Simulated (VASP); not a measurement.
# YSb in VASP: single point with HSE06

Aim: the single point of YSb with HSE06.

Program: VASP 6.6.1. These are calculated values, not measurements. Logs are shortened: lines on timing, memory, paths and dates and some standing lists are left out, and cuts for length are marked.

## (1) The slab as given

The cell holds a slab with vacuum, 4 atoms: a = 4.377 Å, b = 4.377 Å, c = 29.900 Å, α = 90.00°, β = 90.00°, γ = 90.00°.

The cell was built by a generator and needn't be a form met in nature.

## (2) Single point, HSE06

POSCAR reads:

```
YSb
1.0
    4.3769909755      0.0000000000      0.0000000000
    0.0000000000      4.3769909755      0.0000000000
    0.0000000000      0.0000000000     29.9000000000
Y Sb
2 2
Direct
    0.0000000000      0.0000000000      0.4544337763
    0.5000000000      0.5000000000      0.5455662237
    0.5000000000      0.5000000000      0.4443366597
    0.0000000000      0.0000000000      0.5556633403
```

INCAR.step1 reads:

```
PREC = Accurate ; ENCUT = 520
EDIFF = 1E-5 ; ISMEAR = -1
SIGMA = 0.03 ; LREAL = F
LASPH = T ; NELM = 60
ALGO = Normal ; ISIF = 2
LWAVE = T ; LCHARG = F
LDIPOL = T ; IDIPOL = 3
DIPOL = 0.5 0.5 0.500 ; NBANDS = 24
GGA = PE ; LUSENCCL = F
```

INCAR.step2 reads:

```
PREC = Accurate ; ENCUT = 520
EDIFF = 1E-7 ; ISMEAR = -1
SIGMA = 0.03 ; LREAL = F
LASPH = T ; NELM = 60
ALGO = Normal ; ISIF = 2
LWAVE = F ; LCHARG = F
LDIPOL = T ; IDIPOL = 3
DIPOL = 0.5 0.5 0.500 ; GGA = PE
LHFCALC = T ; HFSCREEN = 0.2079
PRECFOCK = Normal ; NBANDS = 24
ISTART = 1 ; LUSENCCL = F
```

KPOINTS reads:

```
Automatic mesh
0
Gamma
  4 4 1
```

Potentials or basis: VASP PAW PBE potentials, release 64 (Y_sv, Sb).

On the command line:

```console
> cat potpaw_PBE.64/Y_sv/POTCAR potpaw_PBE.64/Sb/POTCAR > POTCAR
> cp INCAR.step1 INCAR
> mpirun -np 1 vasp_std > vasp.out
> cp INCAR.step2 INCAR
> mpirun -np 1 vasp_std > vasp.out
```

OUTCAR:

```text
PREC = Accurate
   ENCUT = 520
   EDIFF = 1E-7
   ISMEAR = -1
   LREAL = F
   LASPH = T
   NELM = 60
   ISIF = 2
   GGA = PE
   LHFCALC = T
   HFSCREEN = 0.2079
   PRECFOCK = Normal
   ISTART = 1

 ion  position               nearest neighbor table
   1  0.000  0.000  0.454-   4 3.03   3 3.11   3 3.11   3 3.11   3 3.11   2 4.12   2 4.12   2 4.12
                             2 4.12
   2  0.500  0.500  0.546-   3 3.03   4 3.11   4 3.11   4 3.11   4 3.11   1 4.12   1 4.12   1 4.12
                             1 4.12
   3  0.500  0.500  0.444-   2 3.03   1 3.11   1 3.11   1 3.11   1 3.11
   4  0.000  0.000  0.556-   1 3.03   2 3.11   2 3.11   2 3.11   2 3.11

  LATTYP: Found a simple tetragonal cell.
 ALAT       =     4.3769909755
 C/A-ratio  =     6.8311769815

  Lattice vectors:

 A1 = (   4.3769909755,   0.0000000000,   0.0000000000)
 A2 = (   0.0000000000,   4.3769909755,   0.0000000000)
 A3 = (   0.0000000000,   0.0000000000,  29.9000000000)

Analysis of symmetry for initial positions (statically):
=====================================================================
 Subroutine PRICEL returns:
 Original cell was already a primitive cell.

 Routine SETGRP: Setting up the symmetry group for a
 simple tetragonal supercell.

 Subroutine GETGRP returns: Found 16 space group operations
 (whereof  8 operations were pure point group operations)
 out of a pool of 16 trial point group operations.

The static configuration has the point symmetry C_4v.
 The point group associated with its full space group is D_4h.

Analysis of symmetry for dynamics (positions and initial velocities):
=====================================================================
 Subroutine PRICEL returns:
 Original cell was already a primitive cell.

 Routine SETGRP: Setting up the symmetry group for a
 simple tetragonal supercell.

 Subroutine GETGRP returns: Found 16 space group operations
 (whereof  8 operations were pure point group operations)
 out of a pool of 16 trial point group operations.

The dynamic configuration has the point symmetry C_4v.
 The point group associated with its full space group is D_4h.

 Subroutine INISYM returns: Found 16 space group operations
 (whereof  8 operations are pure point group operations),
 and found     1 'primitive' translations

----------------------------------------------------------------------------------------

                                     Primitive cell

  volume of cell :     572.8257

  direct lattice vectors                    reciprocal lattice vectors
     4.376990976  0.000000000  0.000000000     0.228467458  0.000000000  0.000000000
     0.000000000  4.376990976  0.000000000     0.000000000  0.228467458  0.000000000
     0.000000000  0.000000000 29.900000000     0.000000000  0.000000000  0.033444816

  length of vectors
     4.376990976  4.376990976 29.900000000     0.228467458  0.228467458  0.033444816

  position of ions in fractional coordinates (direct lattice)
     0.000000000  0.000000000  0.454433776
     0.500000000  0.500000000  0.545566224
     0.500000000  0.500000000  0.444336660
     0.000000000  0.000000000  0.555663340

  ion indices of the primitive-cell ions
   primitive index   ion index
                 1           1
                 2           2
                 3           3
                 4           4

----------------------------------------------------------------------------------------

 KPOINTS: Automatic mesh

Automatic generation of k-mesh.
 Grid dimensions read from file:
 generate k-points for:    4    4    1

 Generating k-lattice:

  Cartesian coordinates                     Fractional coordinates (reciprocal lattice)
     0.057116864  0.000000000  0.000000000     0.250000000  0.000000000  0.000000000
     0.000000000  0.057116864  0.000000000     0.000000000  0.250000000  0.000000000
     0.000000000  0.000000000  0.033444816     0.000000000  0.000000000  1.000000000

  Length of vectors
     0.057116864  0.057116864  0.033444816

  Shift w.r.t. Gamma in fractional coordinates (k-lattice)
     0.000000000  0.000000000  0.000000000

 Subroutine IBZKPT returns following result:
 ===========================================

 Found      6 irreducible k-points:

 Following reciprocal coordinates:
            Coordinates               Weight
  0.000000  0.000000  0.000000      1.000000
  0.250000  0.000000  0.000000      4.000000
  0.500000  0.000000  0.000000      2.000000
  0.250000  0.250000  0.000000      4.000000
  0.500000  0.250000  0.000000      4.000000
  0.500000  0.500000  0.000000      1.000000
   k-points           NKPTS =      6   k-points in BZ     NKDIM =     16   number of bands    NBANDS=     24
   number of dos      NEDOS =    301   number of ions     NIONS =      4
   total plane-waves  NPLWV = 290304
   dimension x,y,z NGX =    36 NGY =   36 NGZ =  224
   dimension x,y,z NGXF=    72 NGYF=   72 NGZF=  448
   ions per type =               2   2
   NGX,Y,Z   is equivalent  to a cutoff of  13.67, 13.67, 12.45 a.u.
   NGXF,Y,Z  is equivalent  to a cutoff of  27.35, 27.35, 24.91 a.u.
 SYSTEM =  unknown system
   PREC   = accura    normal or accurate (medium, high low for compatibility)
   ISTART =      1    job   : 0-new  1-cont  2-samecut
   ICHARG =      0    charge: 1-file 2-atom 10-const
   ISPIN  =      1    spin polarized calculation?
   LNONCOLLINEAR =      F non collinear calculations
   LSORBIT =      F    spin-orbit coupling
   LASPH  =      T    aspherical Exc in radial PAW
   ENCUT  =  520.0 eV  38.22 Ry    6.18 a.u.   8.14  8.14 55.59*2*pi/ulx,y,z
   NELM   =     60;   NELMIN=  2; NELMDL=  0     # of ELM steps
   EDIFF  = 0.1E-06   stopping-criterion for ELM
   LREAL  =      F    real-space projection
   EDIFFG = 0.1E-05   stopping-criterion for IOM
   NSW    =      0    number of steps for IOM
   IBRION =     -1    ionic relax: 0-MD 1-quasi-New 2-CG
   NFREE  =      0    steps in history (QN), initial steepest desc. (CG)
   ISIF   =      2    stress and relaxation
   ISYM   =      3    0-nonsym 1-usesym 2-fastsym
   POTIM  = 0.5000    time-step for ionic-motion
   TEBEG  =    0.0;   TEEND  =   0.0 temperature during run
   PSTRESS=    0.0 pullay stress
   NELECT =      32.0000    total number of electrons
   NUPDOWN=      -1.0000    fix difference up-down
   EMIN   =  10.00;   EMAX   =-10.00  energy-range for DOS
   EFERMI =   0.00;   METHOD = LEGACY
   ISMEAR =    -1;   SIGMA  =   0.03  broadening in eV -4-tet -1-fermi 0-gaus
   EFERMI_NEDOS =   21; number of points for ismear=-14 and -15
   IALGO  =     38    algorithm
   IMIX   =      1    mixing-type and parameters
     AMIX     =   0.40;   BMIX     =  1.00
     AMIX_MAG =   1.60;   BMIX_MAG =  1.00
  volume/ion in A,a.u.               =     143.21       966.40
  Fermi-wavevector in a.u.,A,eV,Ry     =   0.625822  1.182632  5.328761  0.391653
  Thomas-Fermi vector in A             =   1.686861
   LORBIT       =      0    0 simple, 1 ext, 2 COOP (PROOUT), +10 PAW based schemes
   GGA     = PE    functional components
   LHFCALC =     T    Hartree Fock is set to
   PRECFOCK=normal    Normal, Fast or Accurate (Low or Medium for compatibility)
   ENCUT4O =  -1.0   cutoff for four orbital integrals eV
   NKREDX  =     1    reduce k-point grid by
   NKREDY  =     1    reduce k-point grid by
   NKREDZ  =     1    reduce k-point grid by
   AEXX    =    0.2500 exact exchange contribution
   HFSCREEN=    0.2079 screening length (either q_TF or 0.3 A-1)
   HFSCREENC=   0.2079 screening length for correlation (either q_TF or 0.3 A-1)
   ENCUTFOCK=  -1.0 apply spherical cutoff to Coloumb kernel
   IVDW    =     0    specifies the selected vdW correction
   LEPSILON=     F    determine dielectric tensor
   LRPA    =     F    only Hartree local field effects (RPA)
 non-spin polarized calculation
  energy-cutoff  :      520.00
  volume of cell :      572.83
 maximum number of plane-waves:     15536
 NGX is ok and might be reduce to    36
  NGX = 28; NGY = 28; NGZ =180

 number of electron      31.9999998 magnetization

 dipolmoment           0.000000      0.000000      0.000000 electrons x Angstroem

 Free energy of the ion-electron system (eV)
  ---------------------------------------------------
  ext. energy  EPLUGINS =         0.00000000
  ---------------------------------------------------
  free energy    TOTEN  =       -28.99155145 eV

  energy without entropy =      -28.98832951  energy(sigma->0) =      -28.98994048

 E-fermi :  -2.2356     XC(G=0):  -2.0777

 val. band max:       -2.3160415841   @ k =   0.0000   0.0000   0.0000
 cond. band min:      -2.1781038174   @ k =   0.0000   0.0000   0.0000
 fundamental gap:      0.1379377667
 Fermi energy:        -2.2356115143

 k-point     1 :       0.0000    0.0000    0.0000
  band No.  band energies     occupation
      1     -48.7730      2.00000
      2     -48.7644      2.00000
      3     -27.4965      2.00000
      4     -27.4281      2.00000
      5     -27.3514      2.00000
      6     -27.3514      2.00000
[... 16 lines left out ...]
     23       0.5899      0.00000
     24       1.2834      0.00000

 k-point     2 :       0.2500    0.0000    0.0000
  band No.  band energies     occupation
      1     -48.7709      2.00000
      2     -48.7648      2.00000
      3     -27.4901      2.00000
      4     -27.4486      2.00000
      5     -27.3620      2.00000
      6     -27.3420      2.00000
[... 16 lines left out ...]
     23       1.8627      0.00000
     24       2.0083      0.00000

 k-point     3 :       0.5000    0.0000    0.0000
  band No.  band energies     occupation
      1     -48.7669      2.00000
      2     -48.7669      2.00000
      3     -27.4782      2.00000
      4     -27.4782      2.00000
      5     -27.3696      2.00000
      6     -27.3696      2.00000
[... 16 lines left out ...]
     23       1.9741      0.00000
     24       1.9741      0.00000

 k-point     4 :       0.2500    0.2500    0.0000
  band No.  band energies     occupation
      1     -48.7690      2.00000
      2     -48.7647      2.00000
      3     -27.4812      2.00000
      4     -27.4500      2.00000
      5     -27.3801      2.00000
      6     -27.3525      2.00000
[... 16 lines left out ...]
     23       1.1914      0.00000
     24       1.5822      0.00000

 k-point     5 :       0.5000    0.2500    0.0000
  band No.  band energies     occupation
      1     -48.7658      2.00000
      2     -48.7658      2.00000
      3     -27.4665      2.00000
      4     -27.4665      2.00000
      5     -27.3847      2.00000
      6     -27.3847      2.00000
[... 16 lines left out ...]
     23       1.6227      0.00000
     24       1.6227      0.00000

 k-point     6 :       0.5000    0.5000    0.0000
  band No.  band energies     occupation
      1     -48.7646      2.00000
      2     -48.7646      2.00000
      3     -27.4522      2.00000
      4     -27.4522      2.00000
      5     -27.4094      2.00000
      6     -27.4094      2.00000
[... 16 lines left out ...]
     23       1.8261      0.00000
     24       1.8261      0.00000

------------------------ aborting loop because EDIFF is reached ----------------------------------------

 vacuum level on the upper side and lower side of the slab       (xc-potential included)         0.003         0.003

  FORCE on cell =-STRESS in cart. coord.  units (eV):
  Direction    XX          YY          ZZ          XY          YZ          ZX
  --------------------------------------------------------------------------------------
  -------------------------------------------------------------------------------------
  Total       -2.5165618     -2.5165618      0.5767920      0.0000000      0.0000000      0.0000000
  in kB       -7.0387524     -7.0387524      1.6132709      0.0000000      0.0000000      0.0000000
  external PRESSURE =      -4.1547447 kB  Pullay stress =       0.0000000 kB

 VOLUME and BASIS-vectors are now :
 -----------------------------------------------------------------------------
  energy-cutoff  :      520.00
  volume of cell :      572.83
      direct lattice vectors                 reciprocal lattice vectors
     4.376990976  0.000000000  0.000000000     0.228467458  0.000000000  0.000000000
     0.000000000  4.376990976  0.000000000     0.000000000  0.228467458  0.000000000
     0.000000000  0.000000000 29.900000000     0.000000000  0.000000000  0.033444816

 POSITION                                       TOTAL-FORCE (eV/Angst)
 -----------------------------------------------------------------------------------
      0.00000      0.00000     13.58757         0.000000      0.000000     -0.070290
      2.18850      2.18850     16.31243         0.000000      0.000000      0.070290
      2.18850      2.18850     13.28567         0.000000      0.000000     -0.121669
      0.00000      0.00000     16.61433        -0.000000      0.000000      0.121669
 -----------------------------------------------------------------------------------
    total drift:                               -0.000000      0.000000      0.000000

  FREE ENERGIE OF THE ION-ELECTRON SYSTEM (eV)
  ---------------------------------------------------
  free  energy   TOTEN  =       -28.9915514478 eV

  energy  without entropy=      -28.9883295150  energy(sigma->0) =      -28.98994048

 vacuum level on the upper side and lower side of the slab         1.928         1.928
```

Run time: 11 min. Hardware: 1 × NVIDIA H100 80GB with 1 thread of AMD EPYC 7R13 (Zen 3), shared host; peak memory 1.5 GiB.

What came out:

* Free energy: -28.9916 eV
* Largest force: 0.122 eV/Å
* Band gap on the k mesh: 0.14 eV, direct

Forces on the atoms (eV/Å):
```
Y    0.000  0.000 -0.070
Y    0.000  0.000  0.070
Sb   0.000  0.000 -0.122
Sb   0.000  0.000  0.122
```

Levels at points of the mesh, in eV from the valence-band top:
```csv
k point,band 13,band 14,band 15,band 16,band 17,band 18,band 19,band 20
"(0.00, 0.00, 0.00)",-0.41,-0.41,0.00,0.00,0.14,1.30,2.07,2.18
"(0.50, 0.00, 0.00)",-1.78,-1.78,-1.68,-1.68,2.29,2.29,3.26,3.26
"(0.50, 0.50, 0.00)",-1.98,-1.98,-1.03,-1.03,0.70,0.70,3.22,3.22
```

Caveat: the PAW data sets were made with another functional, which shifts forces and pressure a little; spin-orbit coupling is left out, which moves the levels of the heavy elements.
